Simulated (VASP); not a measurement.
# CeY (Pm-3m) in VASP: single point with PBE

Aim: the single point of CeY with PBE.

Everything below comes from runs of VASP 6.6.1. Logs are shortened: lines on timing, memory, paths and dates and some standing lists are left out, and cuts for length are marked.

## (1) The cell of the first run

Symmetry: Pm-3m, No. 221, cubic system. Conventional cell: a = 3.750 Å, b = 3.750 Å, c = 3.750 Å, α = 90.00°, β = 90.00°, γ = 90.00°. Within 4.3 Å of Ce (site symmetry m-3m) lie 8 Y at 3.25 Å and 6 Ce at 3.75 Å. Within 4.3 Å of Y (site symmetry m-3m) lie 8 Ce at 3.25 Å and 6 Y at 3.75 Å.

## (2) Single point, PBE, collinear spin, ferromagnetic start

INCAR

```
SYSTEM = CeY
PREC = Accurate
ENCUT = 500
EDIFF = 1E-6
ISMEAR = -1
SIGMA = 0.1
LREAL = .False.
LASPH = .True.
NELM = 200
ALGO = Normal
ISIF = 2
LWAVE = .False.
LCHARG = .False.
ISPIN = 2
MAGMOM = 1 0
LORBIT = 11
LMAXMIX = 6
GGA = PE
NBANDS = 22
GGA_COMPAT = .False.
```

KPOINTS

```
regular mesh
0
Gamma
  6 6 6
  0 0 0
```

POSCAR

```
CeY
1.0
    3.7500000000      0.0000000000      0.0000000000
    0.0000000000      3.7500000000      0.0000000000
    0.0000000000      0.0000000000      3.7500000000
Ce Y
1 1
Direct
    0.0000000000      0.0000000000      0.0000000000
    0.5000000000      0.5000000000      0.5000000000
```

Potentials or basis: VASP PAW PBE potentials, release 64 (Ce, Y_sv).

Launch:

```
$ cat potpaw_PBE.64/Ce/POTCAR potpaw_PBE.64/Y_sv/POTCAR > POTCAR
$ mpirun -np 1 vasp_std > vasp.out
```

OUTCAR:

```text
SYSTEM = CeY
   PREC = Accurate
   ENCUT = 500
   EDIFF = 1E-6
   ISMEAR = -1
   LREAL = .False.
   LASPH = .True.
   NELM = 200
   ISIF = 2
   ISPIN = 2
   LORBIT = 11
   GGA = PE

 ion  position               nearest neighbor table
   1  0.000  0.000  0.000-   2 3.25   2 3.25   2 3.25   2 3.25   2 3.25   2 3.25   2 3.25   2 3.25

   2  0.500  0.500  0.500-   1 3.25   1 3.25   1 3.25   1 3.25   1 3.25   1 3.25   1 3.25   1 3.25

  LATTYP: Found a simple cubic cell.
 ALAT       =     3.7500000000

  Lattice vectors:

 A1 = (   3.7500000000,   0.0000000000,   0.0000000000)
 A2 = (   0.0000000000,   3.7500000000,   0.0000000000)
 A3 = (   0.0000000000,   0.0000000000,   3.7500000000)

Analysis of symmetry for initial positions (statically):
=====================================================================
 Subroutine PRICEL returns:
 Original cell was already a primitive cell.

 Routine SETGRP: Setting up the symmetry group for a
 simple cubic supercell.

 Subroutine GETGRP returns: Found 48 space group operations
 (whereof 48 operations were pure point group operations)
 out of a pool of 48 trial point group operations.

The static configuration has the point symmetry O_h .

Analysis of symmetry for dynamics (positions and initial velocities):
=====================================================================
 Subroutine PRICEL returns:
 Original cell was already a primitive cell.

 Routine SETGRP: Setting up the symmetry group for a
 simple cubic supercell.

 Subroutine GETGRP returns: Found 48 space group operations
 (whereof 48 operations were pure point group operations)
 out of a pool of 48 trial point group operations.

The dynamic configuration has the point symmetry O_h .

Analysis of structural, dynamic, and magnetic symmetry:
=====================================================================
 Subroutine PRICEL returns:
 Original cell was already a primitive cell.

 Routine SETGRP: Setting up the symmetry group for a
 simple cubic supercell.

 Subroutine GETGRP returns: Found 48 space group operations
 (whereof 48 operations were pure point group operations)
 out of a pool of 48 trial point group operations.

The overall configuration has the point symmetry O_h .

 Subroutine INISYM returns: Found 48 space group operations
 (whereof 48 operations are pure point group operations),
 and found     1 'primitive' translations

----------------------------------------------------------------------------------------

                                     Primitive cell

  volume of cell :      52.7344

  direct lattice vectors                    reciprocal lattice vectors
     3.750000000  0.000000000  0.000000000     0.266666667  0.000000000  0.000000000
     0.000000000  3.750000000  0.000000000     0.000000000  0.266666667  0.000000000
     0.000000000  0.000000000  3.750000000     0.000000000  0.000000000  0.266666667

  length of vectors
     3.750000000  3.750000000  3.750000000     0.266666667  0.266666667  0.266666667

  position of ions in fractional coordinates (direct lattice)
     0.000000000  0.000000000  0.000000000
     0.500000000  0.500000000  0.500000000

  ion indices of the primitive-cell ions
   primitive index   ion index
                 1           1
                 2           2

----------------------------------------------------------------------------------------

 KPOINTS: regular mesh

Automatic generation of k-mesh.
 Grid dimensions read from file:
 generate k-points for:    6    6    6

 Generating k-lattice:

  Cartesian coordinates                     Fractional coordinates (reciprocal lattice)
     0.044444444  0.000000000  0.000000000     0.166666667  0.000000000  0.000000000
     0.000000000  0.044444444  0.000000000     0.000000000  0.166666667  0.000000000
     0.000000000  0.000000000  0.044444444     0.000000000  0.000000000  0.166666667

  Length of vectors
     0.044444444  0.044444444  0.044444444

  Shift w.r.t. Gamma in fractional coordinates (k-lattice)
     0.000000000  0.000000000  0.000000000

 Subroutine IBZKPT returns following result:
 ===========================================

 Found     20 irreducible k-points:

 Following reciprocal coordinates:
            Coordinates               Weight
  0.000000  0.000000  0.000000      1.000000
  0.166667  0.000000  0.000000      6.000000
  0.333333  0.000000  0.000000      6.000000
  0.500000  0.000000  0.000000      3.000000
  0.166667  0.166667  0.000000     12.000000
  0.333333  0.166667  0.000000     24.000000
[... 12 lines left out ...]
  0.500000  0.500000  0.333333      6.000000
  0.500000  0.500000  0.500000      1.000000
   k-points           NKPTS =     20   k-points in BZ     NKDIM =     20   number of bands    NBANDS=     22
   number of dos      NEDOS =    301   number of ions     NIONS =      2
   total plane-waves  NPLWV =  21952
   dimension x,y,z NGX =    28 NGY =   28 NGZ =   28
   dimension x,y,z NGXF=    56 NGYF=   56 NGZF=   56
   ions per type =               1   1
   NGX,Y,Z   is equivalent  to a cutoff of  12.41, 12.41, 12.41 a.u.
   NGXF,Y,Z  is equivalent  to a cutoff of  24.83, 24.83, 24.83 a.u.
 SYSTEM =  CeY
   PREC   = accura    normal or accurate (medium, high low for compatibility)
   ISTART =      0    job   : 0-new  1-cont  2-samecut
   ICHARG =      2    charge: 1-file 2-atom 10-const
   ISPIN  =      2    spin polarized calculation?
   LNONCOLLINEAR =      F non collinear calculations
   LSORBIT =      F    spin-orbit coupling
   LASPH  =      T    aspherical Exc in radial PAW
   ENCUT  =  500.0 eV  36.75 Ry    6.06 a.u.   6.84  6.84  6.84*2*pi/ulx,y,z
   NELM   =    200;   NELMIN=  2; NELMDL= -5     # of ELM steps
   EDIFF  = 0.1E-05   stopping-criterion for ELM
   LREAL  =      F    real-space projection
   EDIFFG = 0.1E-04   stopping-criterion for IOM
   NSW    =      0    number of steps for IOM
   IBRION =     -1    ionic relax: 0-MD 1-quasi-New 2-CG
   NFREE  =      0    steps in history (QN), initial steepest desc. (CG)
   ISIF   =      2    stress and relaxation
   ISYM   =      2    0-nonsym 1-usesym 2-fastsym
   POTIM  = 0.5000    time-step for ionic-motion
   TEBEG  =    0.0;   TEEND  =   0.0 temperature during run
   PSTRESS=    0.0 pullay stress
   NELECT =      23.0000    total number of electrons
   NUPDOWN=      -1.0000    fix difference up-down
   EMIN   =  10.00;   EMAX   =-10.00  energy-range for DOS
   EFERMI =   0.00;   METHOD = LEGACY
   ISMEAR =    -1;   SIGMA  =   0.10  broadening in eV -4-tet -1-fermi 0-gaus
   EFERMI_NEDOS =   21; number of points for ismear=-14 and -15
   IALGO  =     38    algorithm
   IMIX   =      4    mixing-type and parameters
     AMIX     =   0.40;   BMIX     =  1.00
     AMIX_MAG =   1.60;   BMIX_MAG =  1.00
  volume/ion in A,a.u.               =      26.37       177.93
  Fermi-wavevector in a.u.,A,eV,Ry     =   1.241517  2.346128 20.971553  1.541366
  Thomas-Fermi vector in A             =   2.375912
   LORBIT       =     11    0 simple, 1 ext, 2 COOP (PROOUT), +10 PAW based schemes
   GGA     = PE    functional components
   LHFCALC =     F    Hartree Fock is set to
   AEXX    =    0.0000 exact exchange contribution
   IVDW    =     0    specifies the selected vdW correction
   LEPSILON=     F    determine dielectric tensor
   LRPA    =     F    only Hartree local field effects (RPA)
 spin polarized calculation
  energy-cutoff  :      500.00
  volume of cell :       52.73
 maximum number of plane-waves:      1357
 NGX is ok and might be reduce to    28
   NGX = 13   NGY = 13   NGZ = 13

 number of electron      22.9999998 magnetization       0.4538730

 Free energy of the ion-electron system (eV)
  ---------------------------------------------------
  ext. energy  EPLUGINS =         0.00000000
  ---------------------------------------------------
  free energy    TOTEN  =       -11.72735809 eV

  energy without entropy =      -11.50150123  energy(sigma->0) =      -11.61442966

 E-fermi :   6.7758     XC(G=0): -10.8174

 val. band max:        6.7750663867   @ k =   0.5000   0.1667   0.1667
 cond. band min:       6.7813899311   @ k =   0.3333   0.3333   0.3333
 fundamental gap:      0.0063235444
 Fermi energy:         6.7758059895

 spin component 1

 k-point     1 :       0.0000    0.0000    0.0000
  band No.  band energies     occupation
      1     -35.2171      1.00000
      2     -27.6707      1.00000
      3     -15.2658      1.00000
      4     -15.2658      1.00000
      5     -15.2658      1.00000
      6     -10.1414      1.00000
[... 14 lines left out ...]
     21       8.6683      0.00000
     22      11.3660      0.00000

 k-point     2 :       0.1667    0.0000    0.0000
  band No.  band energies     occupation
      1     -35.2125      1.00000
      2     -27.6621      1.00000
      3     -15.3043      1.00000
      4     -15.2500      1.00000
      5     -15.2500      1.00000
      6     -10.3512      1.00000
[... 14 lines left out ...]
     21       9.0026      0.00000
     22      10.5347      0.00000

 k-point     3 :       0.3333    0.0000    0.0000
  band No.  band energies     occupation
      1     -35.2033      1.00000
      2     -27.6451      1.00000
      3     -15.3779      1.00000
      4     -15.2180      1.00000
      5     -15.2180      1.00000
      6     -10.7447      1.00000
[... 14 lines left out ...]
     21       9.1246      0.00000
     22       9.8418      0.00000
[... 376 lines left out ...]
 k-point    19 :       0.5000    0.5000    0.3333
  band No.  band energies     occupation
      1     -35.1737      1.00000
      2     -27.5384      1.00000
      3     -15.4392      1.00000
      4     -15.4392      1.00000
      5     -15.3508      1.00000
      6     -10.7366      1.00000
[... 14 lines left out ...]
     21       8.6581      0.00000
     22      12.0123      0.00000

 k-point    20 :       0.5000    0.5000    0.5000
  band No.  band energies     occupation
      1     -35.1702      1.00000
      2     -27.5249      1.00000
      3     -15.4074      1.00000
      4     -15.4074      1.00000
      5     -15.4074      1.00000
      6     -10.7816      1.00000
[... 14 lines left out ...]
     21       8.2084      0.00000
     22      12.2306      0.00000
 Fermi energy:         6.7758059895

 spin component 2

 k-point     1 :       0.0000    0.0000    0.0000
  band No.  band energies     occupation
      1     -35.2055      1.00000
      2     -27.4989      1.00000
      3     -15.2489      1.00000
      4     -15.2489      1.00000
      5     -15.2489      1.00000
      6      -9.9969      1.00000
[... 14 lines left out ...]
     21       8.7446      0.00000
     22      11.4183      0.00000

 k-point     2 :       0.1667    0.0000    0.0000
  band No.  band energies     occupation
      1     -35.2010      1.00000
      2     -27.4902      1.00000
      3     -15.2877      1.00000
      4     -15.2335      1.00000
      5     -15.2335      1.00000
      6     -10.2077      1.00000
[... 14 lines left out ...]
     21       9.0858      0.00000
     22      10.5988      0.00000

 k-point     3 :       0.3333    0.0000    0.0000
  band No.  band energies     occupation
      1     -35.1918      1.00000
      2     -27.4730      1.00000
      3     -15.3618      1.00000
      4     -15.2024      1.00000
      5     -15.2024      1.00000
      6     -10.6026      1.00000
[... 14 lines left out ...]
     21       9.2266      0.00000
     22       9.9293      0.00000
[... 376 lines left out ...]
 k-point    19 :       0.5000    0.5000    0.3333
  band No.  band energies     occupation
      1     -35.1623      1.00000
      2     -27.3654      1.00000
      3     -15.4231      1.00000
      4     -15.4231      1.00000
      5     -15.3357      1.00000
      6     -10.5940      1.00000
[... 14 lines left out ...]
     21       8.7343      0.00000
     22      12.0254      0.00000

 k-point    20 :       0.5000    0.5000    0.5000
  band No.  band energies     occupation
      1     -35.1588      1.00000
      2     -27.3517      1.00000
      3     -15.3923      1.00000
      4     -15.3923      1.00000
      5     -15.3923      1.00000
      6     -10.6380      1.00000
[... 14 lines left out ...]
     21       8.2851      0.00000
     22      12.2328      0.00000

------------------------ aborting loop because EDIFF is reached ----------------------------------------

  FORCE on cell =-STRESS in cart. coord.  units (eV):
  Direction    XX          YY          ZZ          XY          YZ          ZX
  --------------------------------------------------------------------------------------
  -------------------------------------------------------------------------------------
  Total        3.1468627      3.1468627      3.1468627     -0.0000000     -0.0000000      0.0000000
  in kB       95.6080748     95.6080748     95.6080748     -0.0000000     -0.0000000      0.0000000
  external PRESSURE =      95.6080748 kB  Pullay stress =       0.0000000 kB

 VOLUME and BASIS-vectors are now :
 -----------------------------------------------------------------------------
  energy-cutoff  :      500.00
  volume of cell :       52.73
      direct lattice vectors                 reciprocal lattice vectors
     3.750000000  0.000000000  0.000000000     0.266666667  0.000000000  0.000000000
     0.000000000  3.750000000  0.000000000     0.000000000  0.266666667  0.000000000
     0.000000000  0.000000000  3.750000000     0.000000000  0.000000000  0.266666667

 POSITION                                       TOTAL-FORCE (eV/Angst)
 -----------------------------------------------------------------------------------
      0.00000      0.00000      0.00000         0.000000      0.000000      0.000000
      1.87500      1.87500      1.87500         0.000000      0.000000      0.000000
 -----------------------------------------------------------------------------------
    total drift:                                0.000000      0.000000      0.000000

  FREE ENERGIE OF THE ION-ELECTRON SYSTEM (eV)
  ---------------------------------------------------
  free  energy   TOTEN  =       -11.7273580908 eV

  energy  without entropy=      -11.5015012312  energy(sigma->0) =      -11.61442966

 total charge

# of ion       s       p       d       f       tot
--------------------------------------------------
    1        2.097   5.568   1.249   0.958   9.872
    2        2.325   6.288   1.202   0.021   9.835
--------------------------------------------------
tot          4.422  11.856   2.450   0.978  19.707

 magnetization (x)

# of ion       s       p       d       f       tot
--------------------------------------------------
    1        0.001   0.002   0.046   0.309   0.358
    2        0.001   0.002   0.025   0.002   0.030
--------------------------------------------------
tot          0.002   0.004   0.071   0.311   0.388
```

Wall time 2.5 min (1 thread of Intel Xeon 8481C, shared host); peak memory 0.21 GiB.

Results:

* Free energy: -11.7274 eV
* Pressure: 9.6 GPa
* Net moment: 0.45 μB per cell
* Site moments: Ce +0.36; Y +0.03 μB
* Valence electrons inside the program's atomic spheres: Ce 9.87; Y 9.84

Caveat: the magnetic or orbital state may not be the lowest; the cell stands under pressure; spin-orbit coupling is left out, which moves the levels of the heavy elements; semilocal functionals describe open f shells poorly, which spoils levels, moments and volumes. The state reached can hang on the start; a lower one may exist.
